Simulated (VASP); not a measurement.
# Si31C32 (a cell with a defect) in VASP: a series of runs, part 3 of 3

VASP 6.6.1. Earlier steps stand in the parts before.

## 5. Single point, HSE06, collinear spin

The input, POSCAR:

```
Si31C32
1.0
    8.6579454700      0.0000000000      0.0000000000
    0.0000000000      0.0000000000     -8.6579454700
    0.0000000000      8.6579454700      0.0000000000
Si C
31 32
Direct
   -0.0006597025     -0.0005807069     -0.0010430172
   -0.0035574267      0.2482491880      0.2477875280
    0.2481593785     -0.0034714484      0.2477850904
    0.2481619799      0.2482574732     -0.0039307440
   -0.0003013207     -0.0002189760      0.5002098788
    0.0007077388      0.2495503315      0.7472843243
    0.2494570918      0.0007937058      0.7472779876
    0.2476129270      0.2477321474      0.4911622459
   -0.0003029068      0.5006807234     -0.0006910982
    0.0007015091      0.7477621087      0.2490708539
    0.2476126867      0.4916518478      0.2472558677
    0.2494583928      0.7477443501      0.0003258566
    0.0002357515      0.5001283948      0.4996601587
    0.0025679442      0.7501777557      0.7497030821
    0.2570200879      0.4990401555      0.7447887215
    0.2570269903      0.7452598971      0.4985708870
    0.5005946932     -0.0002207196     -0.0006932426
    0.4916114580      0.2476788118      0.2472065241
    0.7476667484      0.0007742656      0.2490723674
    0.7476633330      0.2495497359      0.0003096165
    0.5000416047      0.0003279936      0.4996637189
    0.4989591687      0.2571148166      0.7447809727
    0.7500741869      0.0026586121      0.7496879889
    0.7451654553      0.2571161846      0.4985782274
    0.5000318130      0.5001283088     -0.0001321051
    0.4989467730      0.7452577403      0.2566511884
    0.7451708420      0.4990445424      0.2566457783
    0.7500807874      0.7501719135      0.0021893791
    0.5052594914      0.7503346534      0.7498763046
    0.7502495595      0.5053540296      0.7498788960
    0.7502533954      0.7503523974      0.5048834084
    0.1232328341      0.1233200848      0.3709458018
    0.1232343948      0.3714153204      0.1228653495
    0.3713276386      0.1233241810      0.1228574811
    0.1238505506      0.1239331588      0.8721765963
    0.1300971557      0.3753058724      0.6188812075
    0.3751991948      0.1302025562      0.6188683826
    0.3750167891      0.3751001943      0.8748008420
    0.1300979344      0.6193555523      0.3748315244
    0.1238537840      0.8726401009      0.1234631788
    0.3752069290      0.6193415521      0.1297447322
    0.3750199530      0.8752777899      0.3746390207
    0.1286612101      0.6235344782      0.8717766759
    0.1286682674      0.8722521779      0.6230616131
    0.3961018446      0.6146091976      0.6141442050
    0.3754981703      0.8739447862      0.8734708695
    0.6192661759      0.1301827626      0.3748222007
    0.6192616342      0.3753066186      0.1297196509
    0.8725512149      0.1239304748      0.1234612047
    0.8751787535      0.3751004984      0.3746376765
    0.6234415049      0.1287513767      0.8717726616
    0.6145260119      0.3962089831      0.6141442290
    0.8721707882      0.1287553402      0.6230616425
    0.8738567264      0.3755911170      0.8734689229
    0.6145271303      0.6146146368      0.3957247085
    0.6234364353      0.8722418492      0.1282835575
    0.8721631560      0.6235313435      0.1282842414
    0.8738579478      0.8739434135      0.3751159896
    0.5356825130      0.5357724556      0.5352890047
    0.6261311080      0.6262190945      0.8773120907
    0.6261266230      0.8777601260      0.6257538205
    0.8776743421      0.6262278515      0.6257574124
    0.8748665600      0.8749685875      0.8744862214
```

The input, INCAR.step1:

```
PREC = Accurate
ENCUT = 520
EDIFF = 1E-5
ISMEAR = -1
SIGMA = 0.01
LREAL = Auto
LASPH = True
NELM = 150
ALGO = Normal
ISIF = 2
LWAVE = True
LCHARG = False
ISPIN = 2
MAGMOM = 0 0 0 0 0 0 0 0 0 0 0 0 0 0 0 0 0 0 0 0 0 0 0 0 0 0 0 0 0.01 0.01 0.01 0.01 0.01 0.01 0 0 0 0 0 0 0 0 0 0 0 0.01 0 0 0 0 0 0 0 0.01 0 0 0 0.01 0.18 0 0 0 0
LORBIT = 11
NUPDOWN = 1.0
NBANDS = 167
GGA = PE
NELECT = 251.0
LUSENCCL = False
```

The input, INCAR.step2:

```
PREC = Accurate
ENCUT = 520
EDIFF = 1E-6
ISMEAR = -1
SIGMA = 0.01
LREAL = Auto
LASPH = True
NELM = 150
ALGO = Normal
ISIF = 2
LWAVE = False
LCHARG = False
ISPIN = 2
MAGMOM = 0 0 0 0 0 0 0 0 0 0 0 0 0 0 0 0 0 0 0 0 0 0 0 0 0 0 0 0 0.01 0.01 0.01 0.01 0.01 0.01 0 0 0 0 0 0 0 0 0 0 0 0.01 0 0 0 0 0 0 0 0.01 0 0 0 0.01 0.18 0 0 0 0
LORBIT = 11
NUPDOWN = 1.0
GGA = PE
LHFCALC = True
HFSCREEN = 0.2079
PRECFOCK = Fast
NBANDS = 167
ISTART = 1
NELECT = 251.0
LUSENCCL = False
```

The input, KPOINTS:

```
regular mesh
0
Gamma
  1 1 1
```

Potentials or basis: VASP PAW PBE potentials, release 64 (Si, C).

The run is started by

```bash
cat potpaw_PBE.64/Si/POTCAR potpaw_PBE.64/C/POTCAR > POTCAR
cp INCAR.step1 INCAR
mpirun -np 1 vasp_gam > vasp.out
cp INCAR.step2 INCAR
mpirun -np 1 vasp_gam > vasp.out
```

OUTCAR:

```text
PREC = Accurate
   ENCUT = 520
   EDIFF = 1E-6
   ISMEAR = -1
   LREAL = Auto
   LASPH = True
   NELM = 150
   ISIF = 2
   ISPIN = 2
   LORBIT = 11
   NUPDOWN = 1.0
   GGA = PE
   LHFCALC = True
   HFSCREEN = 0.2079
   PRECFOCK = Fast
   ISTART = 1
   NELECT = 251.0

 ion  position               nearest neighbor table
   1  0.999  0.999  0.999-  63 1.87  40 1.88  35 1.88  49 1.88   3 3.05   4 3.05   2 3.05  14 3.05
                            28 3.05  23 3.05  10 3.07  19 3.07  12 3.07   7 3.07   6 3.07  20 3.07
   2  0.996  0.248  0.248-  49 1.86  32 1.87  33 1.87  50 1.87   8 3.03  11 3.03  19 3.04  20 3.04
                             1 3.05   5 3.07   9 3.07  27 3.07  24 3.07   3 3.08   4 3.08  13 3.08
   3  0.248  0.997  0.248-  40 1.86  32 1.87  34 1.87  42 1.87   8 3.03  18 3.03  10 3.04  12 3.04
                             1 3.05   5 3.07  17 3.07  16 3.07  26 3.07   2 3.08   4 3.08  21 3.08
[... 767 lines left out ...]
      7.57455      7.57125     -7.57543        -0.000617     -0.004288      0.000550
 -----------------------------------------------------------------------------------
    total drift:                               -0.003096     -0.012023      0.000941

  FREE ENERGIE OF THE ION-ELECTRON SYSTEM (eV)
  ---------------------------------------------------
  free  energy   TOTEN  =      -551.7288360706 eV

  energy  without entropy=     -551.7288360706  energy(sigma->0) =     -551.72883607

 total charge

# of ion       s       p       d       tot
------------------------------------------
    1        0.710   0.996   0.000   1.706
    2        0.712   1.001   0.000   1.713
    3        0.712   1.001   0.000   1.713
    4        0.712   1.001   0.000   1.713
    5        0.708   0.977   0.000   1.685
    6        0.711   0.982   0.000   1.693
[... 55 lines left out ...]
   62        0.836   1.752   0.000   2.587
   63        0.837   1.729   0.000   2.566
--------------------------------------------------
tot         48.847  85.402   0.000 134.249

 magnetization (x)

# of ion       s       p       d       tot
------------------------------------------
    1        0.000   0.003   0.000   0.003
    2       -0.000   0.000   0.000   0.000
    3       -0.000   0.000   0.000   0.000
    4       -0.000   0.000   0.000   0.000
    5        0.000   0.004   0.000   0.004
    6        0.000   0.002   0.000   0.003
[... 55 lines left out ...]
   62       -0.000  -0.001   0.000  -0.002
   63        0.003   0.001   0.000   0.004
--------------------------------------------------
tot          0.076   0.276   0.000   0.352
```

OUTCAR.step1:

```text
PREC = Accurate
   ENCUT = 520
   EDIFF = 1E-5
   ISMEAR = -1
   LREAL = Auto
   LASPH = True
   NELM = 150
   ISIF = 2
   ISPIN = 2
   LORBIT = 11
   NUPDOWN = 1.0
   GGA = PE
[... 845 lines left out ...]
--------------------------------------------------
tot         48.442  84.982   0.000 133.424

 magnetization (x)

# of ion       s       p       d       tot
------------------------------------------
    1        0.000   0.004   0.000   0.004
    2       -0.000   0.001   0.000   0.000
    3       -0.000   0.001   0.000   0.000
    4       -0.000   0.001   0.000   0.000
    5        0.000   0.005   0.000   0.005
    6        0.000   0.003   0.000   0.003
[... 55 lines left out ...]
   62       -0.000  -0.001   0.000  -0.001
   63        0.004   0.001   0.000   0.005
--------------------------------------------------
tot          0.078   0.236   0.000   0.313
```

It took 11 min on 1 × NVIDIA H100 80GB with 1 thread of Intel Xeon Platinum 8481C at 2.70GHz (Sapphire Rapids), shared host; peak memory 1.5 GiB.

What came out:

```yaml
Free_energy: -551.7288 eV
Largest_force: 0.713 eV/Å
Net_moment: 1.00 μB per cell
Site_moments: Si +0.00, +0.01 (each value once); C +0.01, -0.00, +0.00, -0.01, +0.20 (each value once) μB
Valence_electrons_inside_the_program's_atomic_spheres: Si 1.71, 1.69, 1.67 (each value once); C 2.58, 2.55, 2.59, 2.56, 2.50, 2.35, 2.57 (each value once)
```

Forces in eV/Å, atoms in the order of the input:
```
Si   0.006  0.008 -0.008
Si  -0.007  0.019 -0.018
Si   0.021  0.020  0.005
Si   0.020 -0.006 -0.018
Si  -0.021  0.059  0.020
Si   0.006 -0.024 -0.014
Si   0.016 -0.024 -0.006
Si  -0.287  0.585  0.290
Si  -0.022 -0.018 -0.058
Si   0.005  0.017  0.028
Si  -0.289 -0.289 -0.583
Si   0.016  0.005  0.024
Si   0.078 -0.011  0.013
Si   0.010  0.001 -0.001
Si  -0.008 -0.028  0.049
Si  -0.008 -0.049  0.028
Si   0.057 -0.019  0.022
Si   0.581 -0.288  0.289
Si  -0.025  0.016 -0.007
Si  -0.022  0.007 -0.014
Si  -0.015 -0.012 -0.080
Si  -0.052 -0.029  0.008
Si   0.003  0.003 -0.011
Si  -0.027 -0.051  0.008
Si  -0.014  0.080  0.014
Si  -0.048 -0.008  0.029
Si  -0.028 -0.008  0.049
Si   0.002  0.009 -0.001
Si  -0.007  0.054 -0.056
Si   0.058  0.053  0.005
Si   0.056 -0.009 -0.054
C    0.048 -0.162 -0.049
C    0.048  0.050  0.163
C   -0.163  0.051 -0.047
C    0.001 -0.001 -0.004
C   -0.113  0.077 -0.088
C    0.093  0.078  0.114
C   -0.003  0.012  0.000
C   -0.114  0.087 -0.070
C   -0.001  0.002  0.000
C    0.088 -0.119 -0.072
C   -0.003 -0.009 -0.018
C   -0.007 -0.003  0.010
C   -0.011 -0.005  0.002
C    0.001 -0.033  0.030
C   -0.003  0.006 -0.005
C    0.072  0.090  0.112
C    0.075 -0.116 -0.086
C    0.000  0.002  0.000
C    0.018 -0.010  0.000
C   -0.009 -0.002  0.007
C   -0.031 -0.033  0.001
C   -0.003 -0.005  0.012
C    0.007  0.006  0.001
C   -0.030  0.000  0.030
C   -0.010 -0.010  0.003
C   -0.003 -0.011  0.010
C    0.007 -0.004 -0.006
C    0.053  0.056 -0.054
C   -0.014 -0.026  0.014
C   -0.018 -0.013  0.022
C   -0.024 -0.014  0.017
C   -0.001 -0.004  0.001
```

Caveat: the k points lie up to 0.73 Å⁻¹ apart; the cell carries a net charge on a neutralising background, which shifts energy and pressure; the PAW data sets were made with another functional, which shifts forces and pressure a little; the total moment is fixed, so each spin has its own Fermi level.

## 6. Single point, HSE06, collinear spin

The input, POSCAR:

```
Si31C32
1.0
    8.6579454700      0.0000000000      0.0000000000
    0.0000000000      0.0000000000     -8.6579454700
    0.0000000000      8.6579454700      0.0000000000
Si C
31 32
Direct
   -0.0002033137     -0.0001117878     -0.0005820477
   -0.0023935085      0.2492463775      0.2487761177
    0.2491603694     -0.0023097044      0.2487786594
    0.2491603694      0.2492489193     -0.0027799643
   -0.0014094743     -0.0013123272      0.5010241484
   -0.0011657714      0.2493942754      0.7495509399
    0.2492991216     -0.0010706802      0.7495521714
    0.2385335598      0.2386072441      0.5078459655
   -0.0014094743      0.5014944083     -0.0017825871
   -0.0011657714      0.7500211998      0.2489240156
    0.2385335598      0.5083162254      0.2381369843
    0.2492991216      0.7500224313     -0.0015409400
    0.0002153814      0.5003951299      0.4999248700
    0.0020267720      0.7499241298      0.7494538699
    0.2565772103      0.4988476461      0.7452933695
    0.2565772103      0.7457636294      0.4983773862
    0.5014072621     -0.0013196699     -0.0017899298
    0.5082362398      0.2385930600      0.2381228001
    0.7499305260     -0.0010684402      0.2489226855
    0.7499305260      0.2493929454     -0.0015387001
    0.5003050097      0.0003012093      0.4999207300
    0.4987642402      0.2566609226      0.7452900628
    0.7498382167      0.0021132161      0.7494597046
    0.7456735650      0.2566641882      0.4983745422
    0.5003050097      0.5003909898     -0.0001690506
    0.4987642402      0.7457603226      0.2561906628
    0.7456735650      0.4988448020      0.2561939284
    0.7498382167      0.7499299644      0.0016429562
    0.5048127073      0.7500517865      0.7495815266
    0.7499559455      0.5048999734      0.7495777480
    0.7499559455      0.7500480079      0.5044297136
    0.1228801002      0.1229655746      0.3716934019
    0.1228801002      0.3721636618      0.1224953147
    0.3720661982      0.1229681217      0.1224978618
    0.1243076247      0.1244010134      0.8733620005
    0.1253296605      0.3760374185      0.6242771971
    0.3759586791      0.1254114769      0.6242830255
    0.3751902707      0.3752736954      0.8753153232
    0.1253296605      0.6247474570      0.3755671586
    0.1243076247      0.8738322604      0.1239307535
    0.3759586791      0.6247532853      0.1249412170
    0.3751902707      0.8757855831      0.3748034356
    0.1283355403      0.6241663582      0.8716673839
    0.1283355403      0.8721376438      0.6236960983
    0.3956583823      0.6131113264      0.6126410666
    0.3756352667      0.8735153940      0.8730451341
    0.6246577793      0.1254254991      0.3755725880
    0.6246577793      0.3760428479      0.1249552393
    0.8737382886      0.1244047720      0.1239345122
    0.8757020134      0.3752738084      0.3748035486
    0.6240783077      0.1284256941      0.8716715870
    0.6130249820      0.3957478702      0.6126399412
    0.8720437221      0.1284244674      0.6236986524
    0.8734150432      0.3757304978      0.8730472988
    0.6130249820      0.6131102011      0.3952776103
    0.6240783077      0.8721418469      0.1279554342
    0.8720437221      0.6241689123      0.1279542076
    0.8734150432      0.8735175587      0.3752602379
    0.5361312669      0.5362286088      0.5357583489
    0.6257959067      0.6258881954      0.8763546391
    0.6257959067      0.8768248989      0.6254179355
    0.8767340746      0.6258855510      0.6254152912
    0.8749573142      0.8750464618      0.8745762020
```

The input, INCAR.step1:

```
SYSTEM = Si31C32
PREC = Accurate
ENCUT = 520
EDIFF = 1E-5
ISMEAR = -1
SIGMA = 0.01
LREAL = Auto
LASPH = .TRUE.
NELM = 150
ALGO = Normal
ISIF = 2
LWAVE = .TRUE.
LCHARG = .FALSE.
ISPIN = 2
MAGMOM = 0 0 0 0 0 0 0 0 0 0 0 0 0 0 0 0 0 0 0 0 0 0 0 0 0 0 0 0 0.01 0.01 0.01 0.01 0.01 0.01 0 0.01 0.01 0 0.01 0 0.01 0 0 0 0 0.01 0.01 0.01 0 0 0 0 0 0.01 0 0 0 0.01 0.15 0 0 0 0
LORBIT = 11
NUPDOWN = 1.0
NBANDS = 167
GGA = PE
NELECT = 251.0
LUSENCCL = .FALSE.
```

The input, INCAR.step2:

```
SYSTEM = Si31C32
PREC = Accurate
ENCUT = 520
EDIFF = 1E-6
ISMEAR = -1
SIGMA = 0.01
LREAL = Auto
LASPH = .TRUE.
NELM = 150
ALGO = Normal
ISIF = 2
LWAVE = .FALSE.
LCHARG = .FALSE.
ISPIN = 2
MAGMOM = 0 0 0 0 0 0 0 0 0 0 0 0 0 0 0 0 0 0 0 0 0 0 0 0 0 0 0 0 0.01 0.01 0.01 0.01 0.01 0.01 0 0.01 0.01 0 0.01 0 0.01 0 0 0 0 0.01 0.01 0.01 0 0 0 0 0 0.01 0 0 0 0.01 0.15 0 0 0 0
LORBIT = 11
NUPDOWN = 1.0
GGA = PE
LHFCALC = .TRUE.
HFSCREEN = 0.2079
PRECFOCK = Fast
NBANDS = 167
ISTART = 1
NELECT = 251.0
LUSENCCL = .FALSE.
```

The input, KPOINTS:

```
regular mesh
0
G
  1 1 1
  0 0 0
```

Potentials or basis: VASP PAW PBE potentials, release 64 (Si, C).

The run is started by

```bash
cat potpaw_PBE.64/Si/POTCAR potpaw_PBE.64/C/POTCAR > POTCAR
cp INCAR.step1 INCAR
mpirun -np 1 vasp_gam > vasp.out
cp INCAR.step2 INCAR
mpirun -np 1 vasp_gam > vasp.out
```

Wall time 11 min (1 × NVIDIA H100 80GB with 1 thread of Intel Xeon Platinum 8481C at 2.70GHz (Sapphire Rapids), shared host); peak memory 1.5 GiB.

Results (log left out):

```yaml
Free_energy: -551.6239 eV
Largest_force: 0.877 eV/Å
Net_moment: 1.00 μB per cell
Site_moments: Si +0.00, -0.00, +0.01 (each value once); C +0.01, -0.00, +0.00, -0.01, +0.17 (each value once) μB
Valence_electrons_inside_the_program's_atomic_spheres: Si 1.71, 1.69, 1.68, 1.70 (each value once); C 2.57, 2.58, 2.59, 2.56, 2.50, 2.36 (each value once)
```

Forces on the atoms (eV/Å):
```
Si   0.007  0.009 -0.009
Si   0.025 -0.037  0.037
Si  -0.039 -0.037 -0.025
Si  -0.039  0.025  0.037
Si   0.059 -0.083 -0.059
Si   0.002  0.042  0.071
Si  -0.071  0.042 -0.002
Si   0.283 -0.777 -0.285
Si   0.059  0.059  0.083
Si   0.002 -0.071 -0.042
Si   0.283  0.285  0.777
Si  -0.071  0.002 -0.042
Si  -0.110  0.018 -0.018
Si  -0.019 -0.012  0.012
Si  -0.002  0.044 -0.082
Si  -0.002  0.082 -0.044
Si  -0.084  0.059 -0.059
Si  -0.778  0.286 -0.286
Si   0.041 -0.070 -0.002
Si   0.041  0.002  0.070
Si   0.018  0.019  0.109
Si   0.081  0.045  0.001
Si  -0.013 -0.013  0.018
Si   0.044  0.083  0.001
Si   0.018 -0.109 -0.019
Si   0.081 -0.001 -0.045
Si   0.044 -0.001 -0.083
Si  -0.013 -0.018  0.013
Si   0.022 -0.080  0.080
Si  -0.079 -0.080 -0.024
Si  -0.079  0.024  0.080
C   -0.036  0.238  0.037
C   -0.036 -0.037 -0.238
C    0.241 -0.038  0.038
C   -0.001 -0.013  0.000
C    0.217 -0.159  0.087
C   -0.090 -0.160 -0.217
C    0.015 -0.017 -0.014
C    0.217 -0.087  0.159
C   -0.001  0.000  0.013
C   -0.090  0.217  0.160
C    0.015  0.014  0.017
C    0.029 -0.017 -0.018
C    0.029  0.018  0.017
C   -0.090  0.118 -0.118
C    0.022 -0.026  0.026
C   -0.159 -0.088 -0.214
C   -0.159  0.214  0.088
C   -0.011 -0.003  0.003
C   -0.019  0.013 -0.013
C    0.018 -0.017 -0.029
C    0.117  0.118  0.088
C   -0.016  0.017 -0.029
C   -0.023 -0.026 -0.021
C    0.117 -0.088 -0.118
C    0.018  0.029  0.017
C   -0.016  0.029 -0.017
C   -0.023  0.021  0.026
C   -0.099 -0.101  0.101
C    0.030  0.042 -0.029
C    0.030  0.029 -0.042
C    0.044  0.028 -0.028
C   -0.001 -0.004  0.004
```

Caveat: the k points lie up to 0.73 Å⁻¹ apart; the cell carries a net charge on a neutralising background, which shifts energy and pressure; the PAW data sets were made with another functional, which shifts forces and pressure a little; the total moment is fixed, so each spin has its own Fermi level.
